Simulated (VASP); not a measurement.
ZrScCl2, 4 atoms in the cell. The typed cell holds 4 atoms: a = 4.770 Å, b = 4.770 Å, c = 6.075 Å, α = 90.00°, β = 90.00°, γ = 120.00°. The cell was built by a generator and needn't be a form met in nature. The cell isn't the ideal one: atoms moved at random, drawn with an rms of 0.05 Å.

- Program: VASP 6.6.1
- Task: single point
- Functional: PBE
- Potentials or basis: VASP PAW PBE potentials, release 64 (Zr_sv, Sc_sv, Cl)
- Cutoff: 520 eV
- k mesh: 7 × 7 × 5
- Occupations: fermi-dirac, width 0.05 eV
- Spin: no spin polarisation
- Further INCAR settings: ALGO = Normal; EDIFF = 1e-07; NBANDS = 26

Potentials or basis: VASP PAW PBE potentials, release 64 (Zr_sv, Sc_sv, Cl).

Command:

```bash
$ cat potpaw_PBE.64/Zr_sv/POTCAR potpaw_PBE.64/Sc_sv/POTCAR potpaw_PBE.64/Cl/POTCAR > POTCAR
$ mpirun -np 1 vasp_std > vasp.out
```

Hardware: 1 thread of Intel(R) Xeon(R) Platinum 8488C (Sapphire Rapids), with other jobs on the host.

Task: How long does it take, and how much memory?

Result: It took 6.4 min on 1 thread of Intel(R) Xeon(R) Platinum 8488C (Sapphire Rapids), on a shared host, peak memory 0.51 GiB. Counts: scf iterations 17, k points 123.
